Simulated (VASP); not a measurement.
Set up this calculation in VASP 6.6.1, as the native input.

| Quantity | Value |
| --- | --- |
| Task | single point |
| Functional | PBE |
| Potentials or basis | VASP PAW PBE potentials, release 64 (Fe, Ga_d, Sc_sv) |
| Cutoff | 520 eV |
| k mesh | 4 × 3 × 3 |
| Occupations | fermi-dirac, width 0.1 eV |
| Spin | no spin polarisation |
| Dipole correction | no |
| Further INCAR settings | ALGO = Fast; EDIFF = 1e-06; NBANDS = 80 |

The structure of ScGa6Fe6 (a cell with a defect) lies in POSCAR:

```
ScGa6Fe6
1.0
    0.0644880000     -0.0334630000      5.0615530000
    4.1001300000     -4.1241430000      2.6138190000
    3.9402270000      4.0307450000     -2.5052740000
Fe Ga Sc
6 6 1
Direct
    0.4889820000      0.7648300000      0.7747890000
    0.4957460000      0.2338980000      0.2530910000
    0.0088410000      0.3258700000      0.3522800000
    0.5071560000      0.9870470000      0.5067270000
    0.9874690000      0.0061640000      0.5078040000
    0.0124700000      0.4893280000      0.0136370000
    0.3383180000      0.1631330000      0.8374800000
    0.6700970000      0.8293230000      0.1535990000
    0.9945320000      0.6658410000      0.6551700000
    0.3586730000      0.6262470000      0.3551970000
    0.6504510000      0.3444880000      0.6594270000
    0.5020830000      0.5075780000      0.9973770000
    0.9858940000      0.0203660000      0.0181180000
```

The cell was built by a generator and needn't be a form met in nature.

One way to write it, as run:

INCAR

```
SYSTEM = ScGa6Fe6
  ALGO = Fast
  EDIFF = 1E-6
  ENCUT = 520
  GGA = PE
  ISIF = 2
  ISMEAR = -1
  LASPH = .True.
  LCHARG = .False.
  LREAL = .False.
  LWAVE = .False.
  NBANDS = 80
  NELM = 100
  PREC = Accurate
  SIGMA = 0.1
```

KPOINTS

```
k-points
0
Gamma
  4 3 3
  0 0 0
```

Potentials or basis: VASP PAW PBE potentials, release 64 (Fe, Ga_d, Sc_sv).

Launch:

```sh
$ cat potpaw_PBE.64/Fe/POTCAR potpaw_PBE.64/Ga_d/POTCAR potpaw_PBE.64/Sc_sv/POTCAR > POTCAR
$ mpirun -np 1 vasp_std > vasp.out
```

Results of the run:

- Pressure: 13.1 GPa
- Largest force: 3.494 eV/Å
- Band gap on the k mesh: none (metal or under the smearing width)

Caveat: the k mesh is coarse (spacing up to 0.37 Å⁻¹), so the values aren't converged.

It took 12 min on 1 thread of Intel(R) Xeon(R) 6975P-C (Granite Rapids) (shared host), peak memory 0.41 GiB.
